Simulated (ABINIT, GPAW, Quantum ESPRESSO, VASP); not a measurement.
## Be5Pt (P1, 6 atoms in the cell) computed with different codes at matched settings

Self-consistent single point.

```yaml
crystal:
  lattice:
    - [0.00000, 2.98130, 2.98130]
    - [2.98130, 0.00000, 2.98130]
    - [2.98130, 2.98130, 0.00000]
  atoms:
    - { symbol: Be, position: [0.25693, 0.26616, 0.24625] }
    - { symbol: Be, position: [0.63690, 0.61105, 0.12134] }
    - { symbol: Be, position: [0.60390, 0.12570, 0.62981] }
    - { symbol: Be, position: [0.61243, 0.62373, 0.64228] }
    - { symbol: Be, position: [0.12997, 0.63446, 0.61194] }
    - { symbol: Pt, position: [0.00987, 0.98889, 0.99839] }
```

Shared settings, as Quantum ESPRESSO writes them: occupations = smearing; smearing = fermi-dirac; degauss = 0.0099958 Ry; K_POINTS = automatic 3 3 3 0 0 0. Potentials and cutoffs stand in the table.

```
code                                                                                       model  pressure (GPa)  largest force (eV/Å)  cutoff
----------------  ------------------------------------------------------------------------------  --------------  --------------------  ------
Quantum ESPRESSO                                    PBEsol, PSlibrary PAW (PBE) pseudopotentials           -1.40                 0.891   45 Ry
GPAW                                       PBEsol, GPAW PAW datasets PBEsol (made by gpaw-setup)           -1.05                 0.887  800 eV
ABINIT            PBEsol, norm-conserving pseudopotentials (PseudoDojo nc-sr-04 PBEsol standard)           -0.83                 0.894   44 Ha
VASP                                                  PBEsol, VASP's PBE PAW potentials (set 64)           -1.20                 0.892  300 eV
```

Size of the force on each atom (eV/Å): Sizes of forces hide their directions.

```csv
code,Be1,Be2,Be3,Be4,Be5,Pt6
Quantum ESPRESSO,0.348,0.568,0.651,0.891,0.298,0.645
GPAW,0.349,0.566,0.648,0.887,0.298,0.643
ABINIT,0.353,0.570,0.652,0.894,0.301,0.648
VASP,0.354,0.570,0.651,0.893,0.300,0.645
```

On Quantum ESPRESSO's run: spin-orbit coupling is off. Spin polarisation is off.

The spread over the programs that give each value: pressure within 0.57 GPa; largest force within 0.007 eV/Å.

On the base mesh (5 5 5 0 0 0) the same programs gave: Quantum ESPRESSO pressure -1.25 GPa; ABINIT pressure -0.66 GPa; GPAW pressure -0.88 GPa; VASP pressure -1.04 GPa.

VASP's run is marked for a possible Pulay error in its stress at this cutoff; no cutoff test was made.

The starting cell comes from a database of computed structures (which also holds hypothetical and non-ambient phases and stackings), without a prior relaxation at this level. Its atoms were displaced at random from the sites of space group no. 216.

Left out of this page: unnamed code, FLEUR and SIESTA (not drawn, or without a comparable value); CP2K (on another mesh).
